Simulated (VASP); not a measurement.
A convergence study with VASP on Sn (diamond): one setting is varied, all else stays as given below, so the limit is that of these other settings.

```xyz
2
Lattice="0.0000 3.2445 3.2445 3.2445 0.0000 3.2445 3.2445 3.2445 0.0000" Properties=species:S:1:pos:R:3 pbc="T T T"
Sn     0.0000     0.0000     0.0000
Sn     1.6222     1.6222     1.6222
```

Calculation: PBEsol GGA, VASP's PBE PAW potentials (set 64) (plane waves; VASP). The tightest run used: 550 eV cut-off, 12×12×12 Monkhorst-Pack mesh, Gaussian smearing of 0.050 eV, potentials Sn_d.

| setting | E (eV/atom) | pressure (GPa) | irreducible k-points |
|---|---|---|---|
| 1×1×1 mesh | 3.6063 | 59.85 | 1 |
| 2×2×2 mesh | -4.1282 | 0.98 | 2 |
| 3×3×3 mesh | -3.9270 | 2.90 | 4 |
| 4×4×4 mesh | -4.2255 | 0.89 | 10 |
| 5×5×5 mesh | -4.1894 | 1.20 | 10 |
| 6×6×6 mesh | -4.2298 | 0.96 | 28 |

Task: These are the cheaper rows. Estimate the results at 12×12×12 mesh, and how far the last row shown lies from them.

Result: 
| quantity | tightest run | last row shown is off by |
|---|---|---|
| E (eV/atom) | -4.2307 | 0.0009 |
| pressure (GPa) | 0.95 | 0.01 |

The compound is Sn in the diamond structure, grey tin, stable below 13 °C. The cell was not relaxed at this level.
